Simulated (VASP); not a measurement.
These are vdW-DF2, VASP's PBE PAW potentials (set 64) (plane waves; VASP 6.6.1) values and carry that method's errors.

VASP ran on this input.

File KPOINTS:
```
Automatic mesh
0
Gamma
14 14 14
0 0 0
```

INCAR:
```
AGGAC=0.0
ALGO=Normal
EDIFF=1E-6
EDIFFG=-0.01
ENCUT=520
GGA=ML
IBRION=2
ISIF=3
ISMEAR=1
LASPH=T
LCHARG=F
LMAXMIX=4
LREAL=F
LUSE_VDW=T
LWAVE=F
NELM=100
NSW=60
PREC=Accurate
SIGMA=0.1
SYSTEM=VN
ZAB_VDW=-1.8867
```

File POSCAR:
```
VN
1
    0.0000000000     2.0700000000     2.0700000000
    2.0700000000     0.0000000000     2.0700000000
    2.0700000000     2.0700000000     0.0000000000
V N
1 1
Direct
  0.0000000000   0.0000000000   0.0000000000
  0.5000000000   0.5000000000   0.5000000000
```

POTCAR, in this order: V_sv N (PBE.64 set). Program: vasp_std.

The run wrote:

OSZICAR:
```
       N       E                     dE             d eps       ncg     rms          rms(c)
DAV:   1     0.153877959451E+03    0.15388E+03   -0.10093E+04  2704   0.157E+03
DAV:   2    -0.116022772131E+02   -0.16548E+03   -0.16023E+03  2904   0.426E+02
DAV:   3    -0.196056096154E+02   -0.80033E+01   -0.78951E+01  2952   0.955E+01
DAV:   4    -0.197199700578E+02   -0.11436E+00   -0.11421E+00  3039   0.113E+01
DAV:   5    -0.197213077930E+02   -0.13377E-02   -0.13377E-02  3059   0.110E+00    0.277E+01
DAV:   6    -0.151849294102E+02    0.45364E+01   -0.36954E+01  3240   0.744E+01    0.115E+01
DAV:   7    -0.138471040099E+02    0.13378E+01   -0.11852E+01  3017   0.428E+01    0.979E+00
DAV:   8    -0.136779714413E+02    0.16913E+00   -0.51727E-01  2797   0.101E+01    0.408E+00
DAV:   9    -0.136742904421E+02    0.36810E-02   -0.12452E-01  3231   0.413E+00    0.779E-01
DAV:  10    -0.136666270974E+02    0.76633E-02   -0.26892E-02  2881   0.245E+00    0.169E-01
DAV:  11    -0.136673100396E+02   -0.68294E-03   -0.13955E-03  2849   0.450E-01    0.306E-01
DAV:  12    -0.136669014579E+02    0.40858E-03   -0.21856E-03  3136   0.685E-01    0.542E-02
DAV:  13    -0.136668602657E+02    0.41192E-04   -0.15628E-04  2799   0.164E-01    0.186E-02
DAV:  14    -0.136668619528E+02   -0.16871E-05   -0.14572E-05  2729   0.339E-02    0.107E-02
DAV:  15    -0.136668631713E+02   -0.12185E-05   -0.53133E-06  2714   0.303E-02    0.958E-03
DAV:  16    -0.136668626883E+02    0.48304E-06   -0.90395E-07  1352   0.154E-02
   1 F= -.13666863E+02 E0= -.13666741E+02  d E =-.136669E+02
       N       E                     dE             d eps       ncg     rms          rms(c)
DAV:   1    -0.167904165206E+02   -0.31236E+01   -0.62081E+01  2704   0.127E+02    0.189E+01
DAV:   2    -0.169386901135E+02   -0.14827E+00   -0.44932E+01  2804   0.827E+01    0.116E+01
DAV:   3    -0.137879183752E+02    0.31508E+01   -0.53667E+00  3020   0.288E+01    0.326E+00
DAV:   4    -0.137229991575E+02    0.64919E-01   -0.16219E+00  2996   0.106E+01    0.268E+00
DAV:   5    -0.136654403548E+02    0.57559E-01   -0.58532E-01  3289   0.104E+01    0.182E+00
DAV:   6    -0.136722801209E+02   -0.68398E-02   -0.26503E-02  2704   0.150E+00    0.194E+00
DAV:   7    -0.136457303199E+02    0.26550E-01   -0.87584E-02  3510   0.338E+00    0.109E+00
DAV:   8    -0.136801273102E+02   -0.34397E-01   -0.95574E-02  2869   0.206E+00    0.226E+00
DAV:   9    -0.136489441368E+02    0.31183E-01   -0.33246E-01  2929   0.411E+00    0.790E-01
DAV:  10    -0.136438970119E+02    0.50471E-02   -0.12753E-02  2729   0.129E+00    0.717E-01
DAV:  11    -0.136420564005E+02    0.18406E-02   -0.53712E-03  2899   0.622E-01    0.285E-01
DAV:  12    -0.136415503166E+02    0.50608E-03   -0.62524E-04  3129   0.165E-01    0.137E-01
DAV:  13    -0.136413591572E+02    0.19116E-03   -0.75124E-04  2989   0.177E-01    0.341E-02
DAV:  14    -0.136413578979E+02    0.12593E-05   -0.18744E-05  2709   0.510E-02    0.319E-02
DAV:  15    -0.136413572403E+02    0.65761E-06   -0.52882E-07  1357   0.745E-03
   2 F= -.13641357E+02 E0= -.13641074E+02  d E =0.255054E-01
       N       E                     dE             d eps       ncg     rms          rms(c)
DAV:   1    -0.145845023735E+02   -0.94314E+00   -0.19302E+01  2704   0.665E+01    0.103E+01
DAV:   2    -0.139331300105E+02    0.65137E+00   -0.37929E+00  2704   0.303E+01    0.374E+00
DAV:   3    -0.137403581854E+02    0.19277E+00   -0.86023E-01  3101   0.107E+01    0.181E+00
DAV:   4    -0.137034090304E+02    0.36949E-01   -0.15174E-01  2839   0.584E+00    0.820E-01
DAV:   5    -0.137017626232E+02    0.16464E-02   -0.68438E-03  2709   0.119E+00    0.190E-01
DAV:   6    -0.137015243218E+02    0.23830E-03   -0.10892E-03  2929   0.383E-01    0.409E-02
DAV:   7    -0.137015191248E+02    0.51970E-05   -0.28131E-05  2964   0.597E-02    0.157E-02
DAV:   8    -0.137015218486E+02   -0.27238E-05   -0.35758E-06  2786   0.273E-02    0.577E-03
DAV:   9    -0.137015219378E+02   -0.89208E-07   -0.19214E-07  1357   0.422E-03
   3 F= -.13701522E+02 E0= -.13701334E+02  d E =-.346592E-01
       N       E                     dE             d eps       ncg     rms          rms(c)
DAV:   1    -0.137017319064E+02   -0.21006E-03   -0.43266E-03  2704   0.103E+00    0.157E-01
DAV:   2    -0.137016066040E+02    0.12530E-03   -0.10338E-03  2704   0.503E-01    0.674E-02
DAV:   3    -0.137015335422E+02    0.73062E-04   -0.22515E-04  3072   0.187E-01    0.247E-02
DAV:   4    -0.137015303184E+02    0.32238E-05   -0.30498E-05  2894   0.736E-02    0.106E-02
DAV:   5    -0.137015321040E+02   -0.17856E-05   -0.19826E-06  2143   0.156E-02    0.327E-03
DAV:   6    -0.137015320074E+02    0.96592E-07   -0.58628E-07  1352   0.809E-03
   4 F= -.13701532E+02 E0= -.13701345E+02  d E =-.346693E-01
```

OUTCAR:
```
------------------------ aborting loop because EDIFF is reached ----------------------------------------
  FORCE on cell =-STRESS in cart. coord.  units (eV):
  Direction    XX          YY          ZZ          XY          YZ          ZX
  --------------------------------------------------------------------------------------
  Total        0.0018688      0.0018688      0.0018688      0.0000000      0.0000000      0.0000000
  in kB        0.1612070      0.1612070      0.1612070      0.0000000      0.0000000      0.0000000
  external PRESSURE =       0.1612070 kB  Pullay stress =       0.0000000 kB
  volume of cell :       18.57
      direct lattice vectors                 reciprocal lattice vectors
    -0.000000000  2.101927405  2.101927405    -0.237876912  0.237876912  0.237876912
     2.101927405  0.000000000  2.101927405     0.237876912 -0.237876912  0.237876912
     2.101927405  2.101927405 -0.000000000     0.237876912  0.237876912 -0.237876912
  FREE ENERGIE OF THE ION-ELECTRON SYSTEM (eV)
  ---------------------------------------------------
  free  energy   TOTEN  =       -13.7015320074 eV

  energy  without entropy=      -13.7009708179  energy(sigma->0) =      -13.70134494

 reached required accuracy - stopping structural energy minimisation
```
(Selected blocks of OUTCAR.)

File CONTCAR:
```
VN
   1.00000000000000
    -0.0000000000000000    2.1019274045706022    2.1019274045706022
     2.1019274045706022    0.0000000000000000    2.1019274045706022
     2.1019274045706022    2.1019274045706022   -0.0000000000000000
  V               N
     1     1
Direct
     0.0000000000000000    0.0000000000000000    0.0000000000000000
     0.5000000000000000    0.5000000000000000    0.5000000000000000
```

### OUTCAR
```
 val. band max:       11.0769554428   @ k =  -0.2857   0.3571   0.0714

 cond. band min:      11.1124399005   @ k =  -0.2857   0.2857   0.0714


 Fermi energy:        11.0836120290

 k-point     1 :       0.0000    0.0000    0.0000
  band No.  band energies     occupation
      1     -54.4567      2.00000
      2     -28.0993      2.00000
      3     -28.0993      2.00000
      4     -28.0993      2.00000
      5      -6.1949      2.00000
      6       9.0132      2.00000
      7       9.0132      2.00000
      8       9.0132      2.00000
      9       9.7230      2.00000
     10       9.7230      2.00000
     11       9.7230      2.00000
     12      10.7482      2.00002
     13      10.7482      2.00002

 k-point     2 :       0.0714    0.0000    0.0000
  band No.  band energies     occupation
      1     -54.4538      2.00000
      2     -28.1183      2.00000
      3     -28.1010      2.00000
      4     -28.1010      2.00000
      5      -6.1024      2.00000
      6       8.3696      2.00000
      7       8.5056      2.00000
      8       8.5056      2.00000
      9       9.8652      2.00000
     10       9.8652      2.00000
     11      10.1021      2.00000
     12      11.2511     -0.03929
     13      11.2511     -0.03929

 k-point     3 :       0.1429    0.0000    0.0000
  band No.  band energies     occupation
      1     -54.4464      2.00000
      2     -28.1718      2.00000
      3     -28.1062      2.00000
      4     -28.1062      2.00000
      5      -5.8357      2.00000
      6       7.2755      2.00000
      7       7.7020      2.00000
      8       7.7020      2.00000
      9      10.1050      2.00000
     10      10.1050      2.00000
     11      10.5286      2.00000
     12      12.2085     -0.00000
     13      12.2085     -0.00000

 k-point     4 :       0.2143    0.0000    0.0000
  band No.  band energies     occupation
      1     -54.4356      2.00000
      2     -28.2484      2.00000
      3     -28.1138      2.00000
...
```

Energy and stress use the plane-wave basis of the starting cell.

The compound is VN in the rock salt structure, which distorts at low temperature. This run relaxes it. Symmetry was kept, so distortions that lower it aren't found. The run is not spin-polarised, so no magnetic state was tried. VASP warned that the highest band is occupied, so more bands are needed.
